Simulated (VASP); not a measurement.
# MgS (Niningerite): Mg into a neighbouring Mg vacancy, part 2 of 5

Wanted: the minimum-energy path in MgS (Niningerite) for this move: Mg into a neighbouring Mg vacancy. The start is a cell from a database of measured crystal structures.

VASP 6.6.1; PBEsol; plane waves and PAW (S, Mg).

So far. Step 2 (Relax the host): The run ended after 2 ionic steps, 0.002 eV below its first step, once forces and stress met EDIFFG = -0.02.

## (3) Relax the start

System of this step: Niningerite. The cell holds 53 atoms: 27 S and 26 Mg. Its edges and angles: a = 10.987 Å, b = 10.987 Å, c = 10.987 Å, α = 60.0°, β = 60.0°, γ = 60.0°. It derives from MgS (Niningerite). Nearest the centre at fractional (0.000, 0.000, 0.167): Mg28 at 1.81 Å, S7 at 1.84 Å, S19 at 1.86 Å, Mg36 at 3.14 Å, Mg34 at 3.15 Å, S25 at 3.17 Å, Mg30 at 3.18 Å, S3 at 3.18 Å. The cell carries charge −2.

A path needs two true minima; the start is relaxed with symmetry off.

This cell carries charge -2, set by NELECT and balanced by a uniform background.

File INCAR:

```
SYSTEM = Mg26S27
PREC = Normal
ENCUT = 280
EDIFF = 1E-05
NELM = 120
ISMEAR = 0
SIGMA = 0.05
LREAL = Auto
ALGO = Fast
GGA = PS
NELECT = 216
NBANDS = 150
LORBIT = 11
LWAVE = .FALSE.
LCHARG = .FALSE.
KPAR = 6
LASPH = .TRUE.
IBRION = 2
NSW = 60
ISIF = 2
EDIFFG = -0.05
POTIM = 0.4
MAXMIX = 40
ISYM = 0
```

File POSCAR:

```
Mg26S27
1.0
    0.0000000000      7.7690246511      7.7690246511
    7.7690246511      0.0000000000      7.7690246511
    7.7690246511      7.7690246511      0.0000000000
S Mg
27 26
Direct
    0.1677047263      0.1664792598      0.1677437199
    0.1700839395      0.1643985074      0.4989134081
    0.1685750707      0.1656967908      0.8329209166
    0.1670283630      0.5010457210      0.1663781385
    0.1667843453      0.4986411892      0.4994629381
    0.1655705434      0.5003432443      0.8345317142
    0.1673525422      0.8326684184      0.1653186946
    0.1699829016      0.8326087347      0.5000151069
    0.1674999465      0.8320501332      0.8276371181
    0.5010981499      0.1661279743      0.1661185035
    0.4953566056      0.1703379828      0.5017806907
    0.4990565029      0.1693171049      0.8359416546
    0.4987558232      0.5016752856      0.1636681612
    0.4974004551      0.5008406969      0.4994399409
    0.4987501933      0.5009968278      0.8321510416
    0.4992712233      0.8327587504      0.1674870540
    0.5007958106      0.8333634908      0.5014983435
    0.5013495162      0.8306929471      0.8338673284
    0.8319992137      0.1703549228      0.1652416564
    0.8313477753      0.1678441452      0.4987708716
    0.8323505857      0.1651209422      0.8350183347
    0.8344148178      0.4977169500      0.1660989778
    0.8318855667      0.4972032509      0.5034030173
    0.8341992490      0.4983681533      0.8356200578
    0.8356714710      0.8316476495      0.1662650497
    0.8298284956      0.8330234881      0.5026161400
    0.8338990497      0.8347635530      0.8316199101
   -0.0038867751      0.0008100360      0.3330217713
   -0.0010867096     -0.0005614853      0.6695033129
    0.0011777884      0.3333613703     -0.0000307369
   -0.0009197872      0.3340090014      0.3349133980
   -0.0012051235      0.3287440247      0.6705896160
   -0.0016137078      0.6646110620      0.0016986608
   -0.0001565831      0.6690434637      0.3318133070
    0.0025918169      0.6672125503      0.6657974682
    0.3297640701     -0.0003290862      0.0013148717
    0.3300468960      0.0015138469      0.3363332683
    0.3339981193      0.0015289058      0.6655091256
    0.3323875797      0.3324395260      0.0009811495
    0.3322552760      0.3361256069      0.3317498809
    0.3262348196      0.3340829696      0.6698401419
    0.3345305160      0.6628927774      0.0053619362
    0.3346191358      0.6632165730      0.3335637287
    0.3342213600      0.6671481867      0.6648824723
    0.6673188103     -0.0011065977      0.0000632174
    0.6661189083     -0.0018988799      0.3330577547
    0.6638049489      0.0000482517      0.6666351867
    0.6646534821      0.3352077565      0.0018762711
    0.6651723623      0.3342393132      0.3337442147
    0.6649907425      0.3320248501      0.6690696212
    0.6634746875      0.6671399547      0.0016720073
    0.6694176298      0.6681049045      0.3295769793
    0.6656340885      0.6621957887      0.6681113324
```

File KPOINTS:

```
Automatic mesh
0
Gamma
2 2 2
0 0 0
```

PAW data sets: S and Mg (PBE family, release 64).

The run is started by

```sh
> mpirun -np 6 vasp_std
```

The program printed:

```text
[banner, memory and clock lines left out]
running    6 mpi-ranks, on    1 nodes
 distrk:  each k-point on    1 cores,    6 groups
 distr:  one band on    1 cores,    1 groups

 POSCAR found type information on POSCAR S Mg
 POSCAR found :  2 types and      53 ions
 [... a notice as in an earlier step ...]

 [... a notice as in an earlier step ...]

 LDA part: xc-table for (Slater+PW92), standard interpolation
 POSCAR, INCAR and KPOINTS ok, starting setup
 FFT: planning ... GRIDC
 FFT: planning ... GRID_SOFT
 FFT: planning ... GRID
 WAVECAR not read
 entering main loop
       N       E                     dE             d eps       ncg     rms          rms(c)
DAV:   1     0.706607701593E+03    0.70661E+03   -0.59434E+04  2448   0.737E+02
DAV:   2    -0.165871625718E+03   -0.87248E+03   -0.83591E+03  3034   0.165E+02
DAV:   3    -0.239359153272E+03   -0.73488E+02   -0.73074E+02  2952   0.517E+01
DAV:   4    -0.240692228652E+03   -0.13331E+01   -0.13299E+01  2992   0.817E+00
DAV:   5    -0.240723060965E+03   -0.30832E-01   -0.30812E-01  2960   0.120E+00BRMIX: very serious problems
 the old and the new charge density differ
 old charge density:   214.00000 new  215.99998
BRMIX: very serious problems
 the old and the new charge density differ
 old charge density:   214.00000 new  215.99998
BRMIX: very serious problems
 the old and the new charge density differ
 old charge density:   214.00000 new  215.99998
BRMIX: very serious problems
 the old and the new charge density differ
 old charge density:   214.00000 new  215.99998
BRMIX: very serious problems
 the old and the new charge density differ
 old charge density:   214.00000 new  215.99998
BRMIX: very serious problems
 the old and the new charge density differ
 old charge density:   214.00000 new  215.99998
    0.226E+01
RMM:   6    -0.230884678289E+03    0.98384E+01   -0.18229E+01  2400   0.625E+00    0.159E+01
RMM:   7    -0.229947766419E+03    0.93691E+00   -0.12915E+01  2400   0.528E+00    0.930E+00
RMM:   8    -0.229932723074E+03    0.15043E-01   -0.31319E+00  2400   0.285E+00    0.495E+00
RMM:   9    -0.229747841431E+03    0.18488E+00   -0.49534E-01  2400   0.120E+00    0.662E-01
RMM:  10    -0.229754404502E+03   -0.65631E-02   -0.88608E-02  2403   0.503E-01    0.273E-01
RMM:  11    -0.229755177688E+03   -0.77319E-03   -0.94998E-03  2422   0.200E-01    0.128E-01
RMM:  12    -0.229755596100E+03   -0.41841E-03   -0.32684E-03  2644   0.938E-02    0.126E-01
RMM:  13    -0.229755536596E+03    0.59504E-04   -0.69500E-04  2415   0.465E-02    0.423E-02
RMM:  14    -0.229755553772E+03   -0.17176E-04   -0.22929E-04  2447   0.266E-02    0.124E-02
RMM:  15    -0.229755554268E+03   -0.49595E-06   -0.30358E-05  1748   0.111E-02
   1 F= -.22975555E+03 E0= -.22975555E+03  d E =-.229756E+03
 curvature:   0.00 expect dE= 0.000E+00 dE for cont linesearch  0.000E+00
 trial: gam= 0.00000 g(F)=  0.393E+00 g(S)=  0.000E+00 ort = 0.000E+00 (trialstep = 0.100E+01)
 search vector abs. value=  0.393E+00
 bond charge predicted
       N       E                     dE             d eps       ncg     rms          rms(c)
DAV:   1    -0.230051665475E+03   -0.29611E+00   -0.63470E+00  2840   0.441E+00    0.193E+00
RMM:   2    -0.230145733853E+03   -0.94068E-01   -0.58116E-01  2400   0.142E+00    0.336E+00
RMM:   3    -0.230110656103E+03    0.35078E-01   -0.66643E-01  2400   0.126E+00    0.174E+00
RMM:   4    -0.230074049417E+03    0.36607E-01   -0.73703E-02  2400   0.523E-01    0.107E+00
RMM:   5    -0.230071905731E+03    0.21437E-02   -0.88942E-02  2400   0.448E-01    0.441E-01
RMM:   6    -0.230070640503E+03    0.12652E-02   -0.58763E-03  2405   0.175E-01    0.531E-01
RMM:   7    -0.230069443186E+03    0.11973E-02   -0.20392E-03  2402   0.751E-02    0.273E-01
RMM:   8    -0.230069409709E+03    0.33477E-04   -0.77917E-03  2425   0.128E-01    0.172E-01
RMM:   9    -0.230069088272E+03    0.32144E-03   -0.90751E-04  2400   0.561E-02    0.786E-02
RMM:  10    -0.230069080081E+03    0.81917E-05   -0.15858E-04  2371   0.218E-02    0.342E-02
RMM:  11    -0.230069081584E+03   -0.15031E-05   -0.17811E-05  1608   0.827E-03
   2 F= -.23006908E+03 E0= -.23006908E+03  d E =-.313527E+00
[...]
3 F= -.23023030E+03 E0= -.23023030E+03  d E =-.474746E+00
[...]
4 F= -.23027568E+03 E0= -.23027568E+03  d E =-.453756E-01
[...]
5 F= -.23030754E+03 E0= -.23030754E+03  d E =-.772377E-01
[...]
6 F= -.23031200E+03 E0= -.23031200E+03  d E =-.446639E-02
 trial-energy change:   -0.004466  1 .order   -0.004453   -0.005563   -0.003343
 step:   4.3030(harm=  4.3030)  dis= 0.01478  next Energy=  -230.314507 (dE=-0.697E-02)
 bond charge predicted
       N       E                     dE             d eps       ncg     rms          rms(c)
DAV:   1    -0.230312238678E+03   -0.22950E-03   -0.48695E-01  2776   0.127E+00    0.528E-01
RMM:   2    -0.230314168662E+03   -0.19300E-02   -0.24078E-02  2400   0.342E-01    0.200E-01
RMM:   3    -0.230314443832E+03   -0.27517E-03   -0.30872E-03  2401   0.131E-01    0.531E-02
RMM:   4    -0.230314541225E+03   -0.97393E-04   -0.73474E-04  2484   0.584E-02    0.880E-02
RMM:   5    -0.230314515224E+03    0.26001E-04   -0.14497E-04  2405   0.279E-02    0.556E-02
RMM:   6    -0.230314514042E+03    0.11815E-05   -0.56806E-05  2181   0.153E-02
   7 F= -.23031451E+03 E0= -.23031451E+03  d E =-.697587E-02
 curvature:  -2.41 expect dE=-0.170E-02 dE for cont linesearch -0.381E-05
 trial: gam= 0.24376 g(F)=  0.703E-03 g(S)=  0.000E+00 ort =-0.758E-04 (trialstep = 0.223E+01)
 search vector abs. value=  0.882E-03
 reached required accuracy - stopping structural energy minimisation
```

Wall time 7.2 min (6 MPI ranks of Intel Xeon Platinum 8259CL at 2.50GHz (Skylake/Cascade Lake), shared host); peak memory 3.8 GiB.

OUTCAR, selected parts (step 3):

```text
NELECT = 216

 ion  position               nearest neighbor table
   1  0.168  0.166  0.168-  39 2.57  37 2.57  36 2.59  30 2.60  31 2.60  28 2.62
   2  0.170  0.164  0.499-  37 2.53  38 2.57  40 2.59  31 2.60  32 2.61  29 2.61
   3  0.169  0.166  0.833-  41 2.53  36 2.56  38 2.58  32 2.58  30 2.60
   4  0.167  0.501  0.166-  42 2.56  40 2.57  33 2.59  34 2.59  39 2.60  31 2.60
   5  0.167  0.499  0.499-  41 2.56  40 2.57  43 2.58  34 2.60  35 2.60  32 2.63
   6  0.166  0.500  0.835-  41 2.57  30 2.57  33 2.58  35 2.58  39 2.59  44 2.61
   7  0.167  0.833  0.165-  36 2.56  42 2.56  34 2.57  43 2.61  28 2.61
   8  0.170  0.833  0.500-  37 2.56  44 2.56  35 2.59  43 2.61  29 2.61  28 2.65
   9  0.167  0.832  0.828-  29 2.54  44 2.55  38 2.61  33 2.62  42 2.68
  10  0.501  0.166  0.166-  46 2.58  48 2.58  45 2.59  39 2.59  40 2.61  37 2.61
  11  0.495  0.170  0.502-  38 2.57  41 2.58  40 2.59  47 2.59  49 2.59  46 2.65
  12  0.499  0.169  0.836-  39 2.55  50 2.55  45 2.58  47 2.63  36 2.63  41 2.63
  13  0.499  0.502  0.164-  42 2.51  48 2.55  51 2.57  43 2.58  40 2.58  49 2.61
  14  0.497  0.501  0.499-  43 2.55  44 2.58  49 2.58  50 2.62  41 2.63  52 2.64
  15  0.499  0.501  0.832-  53 2.55  44 2.58  50 2.58  39 2.60  42 2.60  48 2.61
  16  0.499  0.833  0.167-  51 2.57  52 2.58  45 2.60  43 2.60  36 2.61  37 2.62
  17  0.501  0.833  0.501-  46 2.56  53 2.58  38 2.58  44 2.59  37 2.61  52 2.62
  18  0.501  0.831  0.834-  51 2.56  47 2.58  53 2.60  42 2.60  38 2.61  36 2.61
  19  0.832  0.170  0.165-  48 2.57  28 2.58  30 2.58  49 2.58  46 2.63
  20  0.831  0.168  0.499-  49 2.57  28 2.59  31 2.59  50 2.60  47 2.61  29 2.63
  21  0.832  0.165  0.835-  32 2.56  29 2.57  45 2.57  50 2.59  48 2.62
  22  0.834  0.498  0.166-  30 2.57  33 2.57  49 2.59  31 2.59  52 2.59  51 2.61
  23  0.832  0.497  0.503-  53 2.56  31 2.58  50 2.58  32 2.60  52 2.61  34 2.64
  24  0.834  0.498  0.836-  30 2.57  48 2.59  32 2.60  51 2.60  53 2.61  35 2.62
  25  0.836  0.832  0.166-  34 2.56  52 2.56  33 2.58  46 2.59  45 2.60
  26  0.830  0.833  0.503-  47 2.57  46 2.59  28 2.60  34 2.60  53 2.60  35 2.61
  27  0.834  0.835  0.832-  29 2.56  45 2.58  35 2.59  33 2.60  47 2.60  51 2.63
  28  0.996  0.001  0.333-  19 2.58  20 2.59  26 2.60   7 2.61   1 2.62   8 2.65  34 3.63  46 3.64
                            49 3.65  36 3.66  30 3.66
  29  0.999  0.999  0.670-   9 2.54  27 2.56  21 2.57   2 2.61   8 2.61  20 2.63  32 3.62  45 3.64
                            37 3.65  35 3.65
  30  0.001  0.333  1.000-  22 2.57  24 2.57   6 2.57  19 2.58   1 2.60   3 2.60  41 3.60  33 3.63
                            36 3.64  39 3.64  28 3.66
  31  0.999  0.334  0.335-  23 2.58  22 2.59  20 2.59   1 2.60   4 2.60   2 2.60  37 3.64  52 3.65
                            33 3.65  40 3.65
  32  0.999  0.329  0.671-  21 2.56   3 2.58  23 2.60  24 2.60   2 2.61   5 2.63  41 3.62  29 3.62
                            38 3.64  48 3.66
  33  0.998  0.665  0.002-  22 2.57   6 2.58  25 2.58   4 2.59  27 2.60   9 2.62  52 3.61  30 3.63
                            31 3.65  35 3.65  45 3.66
[...]
53  0.666  0.662  0.668-  15 2.55  23 2.56  17 2.58  18 2.60  26 2.60  24 2.61  50 3.63  48 3.63
                            44 3.63

 Found      8 irreducible k-points:

   k-points           NKPTS =      8   k-points in BZ     NKDIM =      8   number of bands    NBANDS=    150

   dimension x,y,z NGX =    48 NGY =   48 NGZ =   48
   dimension x,y,z NGXF=    96 NGYF=   96 NGZF=   96

   ENCUT  =  280.0 eV  20.58 Ry    4.54 a.u.  14.99 14.99 14.99*2*pi/ulx,y,z

 E-fermi :   3.9556

 k-point     1 :       0.0000    0.0000    0.0000
  band No.  band energies     occupation
    ...
    104       3.5862      2.00000
    105       3.5911      2.00000
    106       3.7285      2.00000
    107       3.7288      2.00000
    108       3.7300      2.00000
    109       7.3257      0.00000
    110       7.4457      0.00000
    111       7.4467      0.00000
    112       7.4475      0.00000
    113       7.5105      0.00000
    ...

 k-point     2 :       0.5000    0.0000    0.0000
  band No.  band energies     occupation
    ...
    104       3.2712      2.00000
    105       3.5627      2.00000
    106       3.5673      2.00000
    107       3.5943      2.00000
    108       3.5952      2.00000
    109       7.2203      0.00000
    110       7.2811      0.00000
    111       7.2832      0.00000
    112       7.2838      0.00000
    113       7.2864      0.00000
    ...

  Total       14.0186839     13.9904173     13.9593511      0.0157648      0.0314628      0.0279848
  in kB       23.9490523     23.9007625     23.8476901      0.0269320      0.0537499      0.0478084
  external PRESSURE =      23.8991683 kB  Pullay stress =       0.0000000 kB

  energy-cutoff  :      280.00
  volume of cell :      937.84
      direct lattice vectors                 reciprocal lattice vectors
     0.000000000  7.769024651  7.769024651    -0.064358143  0.064358143  0.064358143
     7.769024651  0.000000000  7.769024651     0.064358143 -0.064358143  0.064358143
     7.769024651  7.769024651  0.000000000     0.064358143  0.064358143 -0.064358143

 POSITION                                       TOTAL-FORCE (eV/Angst)
 -----------------------------------------------------------------------------------
      2.60489      2.59961      2.59004        -0.014072      0.006716      0.006820
      5.17282      5.17296      2.59149        -0.006648     -0.009231      0.008814
      7.77136      7.77071      2.65860        -0.014754      0.010197     -0.001541
      5.17354      2.59712      5.16287        -0.009369     -0.001691      0.005706
      7.77192      5.15915      5.15179         0.000175      0.004899      0.019060
     10.37599      7.76655      5.15947        -0.001481      0.006643      0.000373
      7.77039      2.66815      7.76166         0.004347     -0.003997      0.007643
     10.37610      5.15714      7.76618        -0.019906      0.007408     -0.001840
     12.85688      7.76330      7.76624         0.026587      0.033395      0.004273
      2.60162      5.17072      5.16483        -0.000586     -0.002711     -0.000681
      5.17081      7.76267      5.15773        -0.014343      0.009664      0.001864
      7.77347     10.37025      5.15121        -0.004137      0.007949      0.007503
      5.16569      5.15895      7.76693        -0.001057      0.004193     -0.011213
      7.77013      7.76532      7.76387        -0.000415      0.001453     -0.005091
     10.37292     10.37536      7.76047         0.011615     -0.012694      0.000413
      7.77049      5.16434     10.37129        -0.000747     -0.002762     -0.005391
     10.36984      7.77185     10.37580         0.012094     -0.005375     -0.013664
     12.93760     10.36771     10.36046         0.008435     -0.003113      0.001022
      2.67558      7.76583      7.76537        -0.001372      0.003573     -0.013822
      5.16633     10.37434      7.75905        -0.000701     -0.012085      0.001884
      7.77099     12.86856      7.75760        -0.006131     -0.000283      0.008552
      5.16427      7.76837     10.37001         0.003995     -0.000722      0.004919
      7.76865     10.37529     10.36361         0.001235      0.003403      0.003804
     10.36871     12.94271     10.36498         0.002125     -0.010056     -0.003456
      7.76650      7.77058     12.87008         0.009140     -0.019334     -0.005449
     10.37172     10.36339     12.92965        -0.001593      0.006646      0.011546
     12.93852     12.93414     12.93631         0.008219      0.000430     -0.015381
      2.53613     10.29508      7.75950         0.007994      0.025842      0.006050
     13.00422     13.00554     15.53323         0.000118     -0.028378      0.001039
      2.53370      7.77376     10.29684         0.017575     -0.013922      0.019262
      5.19073     10.35127     10.34185         0.004254     -0.002346      0.001044
      7.77079     13.01129     10.28857        -0.003811     -0.028657      0.021308
     13.00196     15.53355     13.00379        -0.004731      0.007436     -0.021231
      7.77401     10.30059     12.99695        -0.010240      0.015795     -0.016360
     10.35127      5.18401      5.18850        -0.000537      0.006647     -0.014326
      7.77233      2.53700     10.29434        -0.004219     -0.001814      0.006368
     10.35129      5.19123     10.34735         0.005237     -0.005527     -0.007683
     13.00124      7.77187     10.29897         0.003519     -0.010298      0.008160
[...]
-----------------------------------------------------------------------------------
    total drift:                                0.005746     -0.010518     -0.029754

  FREE ENERGIE OF THE ION-ELECTRON SYSTEM (eV)
  ---------------------------------------------------
  free  energy   TOTEN  =      -230.3145140425 eV

  energy  without entropy=     -230.3145140425  energy(sigma->0) =     -230.31451404

 total charge
# of ion       s       p       d       tot
------------------------------------------
    1        1.310   2.507   0.000   3.817
    2        1.310   2.507   0.000   3.817
    3        1.310   2.508   0.000   3.818
    4        1.310   2.507   0.000   3.817
    5        1.311   2.502   0.000   3.812
    6        1.310   2.501   0.000   3.812
    7        1.310   2.508   0.000   3.818
    8        1.311   2.502   0.000   3.812
    9        1.310   2.509   0.000   3.819
   10        1.310   2.507   0.000   3.817
   11        1.310   2.502   0.000   3.812
   12        1.310   2.502   0.000   3.813
   13        1.310   2.502   0.000   3.812
   14        1.311   2.496   0.000   3.807
   15        1.310   2.502   0.000   3.812
   16        1.310   2.502   0.000   3.813
   17        1.310   2.502   0.000   3.812
   18        1.310   2.507   0.000   3.817
   19        1.310   2.509   0.000   3.819
   20        1.310   2.502   0.000   3.812
   21        1.310   2.508   0.000   3.818
   22        1.310   2.502   0.000   3.812
   23        1.310   2.502   0.000   3.812
   24        1.310   2.507   0.000   3.817
   25        1.310   2.508   0.000   3.818
   26        1.310   2.507   0.000   3.817
   27        1.310   2.507   0.000   3.817
   28        0.141   0.136   0.042   0.319
   29        0.142   0.136   0.042   0.319
   30        0.142   0.136   0.042   0.319
   31        0.142   0.136   0.042   0.320
   32        0.141   0.136   0.042   0.319
   33        0.141   0.136   0.042   0.319
   34        0.141   0.136   0.042   0.319
   35        0.142   0.137   0.042   0.320
   36        0.141   0.136   0.042   0.319
   37        0.142   0.136   0.042   0.320
[...]
--------------------------------------------------
tot         39.077  71.182   1.093 111.352

[... 1 part as in an earlier step ...]

[... 6 further parts left out ...]
```

Step by step:

| step | energy less that of the first step (eV) | largest force (eV/Å) |
| --- | --- | --- |
| 1 | 0.0000 | 0.9139 |
| 2 | -0.3135 | 0.5943 |
| 3 | -0.4747 | 0.3324 |
| 4 | -0.5201 | 0.2148 |
| 5 | -0.5520 | 0.0916 |
| 6 | -0.5565 | 0.0551 |
| 7 | -0.5590 | 0.0429 |

The atoms that moved most (Å):

| atom | dx | dy | dz | length |
| --- | --- | --- | --- | --- |
| Mg42 | 0.047 | -0.114 | 0.014 | 0.124 |
| Mg33 | 0.056 | -0.005 | 0.084 | 0.101 |
| Mg48 | -0.083 | 0.055 | -0.001 | 0.100 |
| Mg38 | 0.050 | 0.007 | -0.077 | 0.092 |
| Mg30 | -0.056 | -0.004 | -0.071 | 0.091 |
| S21 | 0.001 | -0.085 | 0.008 | 0.086 |
| S7 | 0.017 | 0.084 | -0.008 | 0.086 |
| S25 | 0.014 | -0.013 | -0.083 | 0.086 |

A gap read on the k-mesh alone can miss the band edges.

Numbers from this step:

- electronic cycles: 68
- electrons: 216
- free energy (TOTEN): -230.3145 eV
- Fermi energy: 3.956 eV
- gap on the k-mesh: 2.725 eV
- least direct gap on the k-mesh: 2.752 eV

The run ended after 7 ionic steps, 0.559 eV below its first step, once the forces on the free atoms met EDIFFG = -0.05.

(Part 2 of 5 ends here.)

[Lines on the potential files, build, host, timing and source positions are cut from VASP's logs without a mark.]

[Logs are printed without paths, hosts, clocks, repeated set-up lines and the standing remarks that a program may print on its own settings, such as how far it seeks lower states.]

[Hosts, paths, dates, database ids (printed as entryN), source tags and the programs' standing remarks are cut or masked in the printed files.]

[Runs that stopped without an error message from VASP are left out.]
